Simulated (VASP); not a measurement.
Set up this calculation in VASP 6.6.1, as the native input.

```
Task                   : single point
Functional             : PBE
Dispersion             : D3(BJ)
Potentials or basis    : VASP PAW PBE potentials, release 64 (In_d, Bi_d, H)
Cutoff                 : 520 eV
k mesh                 : 9 × 9 × 1
Occupations            : gaussian, width 0.02 eV
Spin                   : no spin polarisation
Dipole correction      : yes
Further INCAR settings : ALGO = Fast; EDIFF = 1e-06; NBANDS = 23
```

The structure of InBiH2 lies in POSCAR:

```
InBiH2
1.0
    4.8344066988      0.0000000000      0.0000000000
   -2.4172033494      4.1867190134      0.0000000000
    0.0000000000      0.0000000000     32.0000000000
In Bi H
1 1 2
Direct
    0.3333333333      0.6666666667      0.5135991374
    0.6666666667      0.3333333333      0.4861552253
    0.3333333333      0.6666666667      0.5681787655
    0.6666666667      0.3333333333      0.4301918718
```

The cell was built by a generator and needn't be a form met in nature.

These files were run (other wordings do the same):

INCAR

```
SYSTEM = InBiH2
PREC     = Accurate       ! precision mode
ENCUT    = 520            ! plane-wave cutoff, eV
EDIFF    = 1E-6           ! SCF threshold, eV
ISMEAR   = 0              ! smearing method
SIGMA    = 0.02           ! smearing width, eV
LREAL    = .False.        ! projectors in reciprocal space
LASPH    = .True.         ! aspherical terms in the spheres
NELM     = 100            ! most SCF steps
ALGO     = Fast           ! electronic algorithm
ISIF     = 2              ! what is computed and relaxed
LWAVE    = .False.        ! write WAVECAR
LCHARG   = .True.         ! write CHGCAR
LDIPOL   = .True.       
IDIPOL   = 3            
DIPOL    = 0.5 0.5 0.500
GGA      = PE             ! functional
IVDW     = 12             ! dispersion correction
LELF     = .True.         ! ELF
LVHAR    = .True.       
LVACPOTAV= .True.       
NBANDS   = 23             ! bands
```

KPOINTS

```
Automatic mesh
0
Gamma
  9 9 1
  0 0 0
```

Potentials or basis: VASP PAW PBE potentials, release 64 (In_d, Bi_d, H).

Launch:

```sh
$ cat potpaw_PBE.64/In_d/POTCAR potpaw_PBE.64/Bi_d/POTCAR potpaw_PBE.64/H/POTCAR > POTCAR
$ mpirun -np 1 vasp_std > vasp.out
```

Results of the run:

```
Largest force                          : 0.011 eV/Å
Band gap on the k mesh                 : 0.32 eV, direct
Dispersion energy per atom             : -0.087 eV
Ionisation potential of the upper face : 5.42 eV
```

Caveat: spin-orbit coupling is left out, which as a rule narrows the gap of such compounds by several tenths of an eV.

Run time: 3.9 min on 1 thread of Intel(R) Xeon(R) 6975P-C (Granite Rapids), with other jobs on the host, peak memory 0.76 GiB.
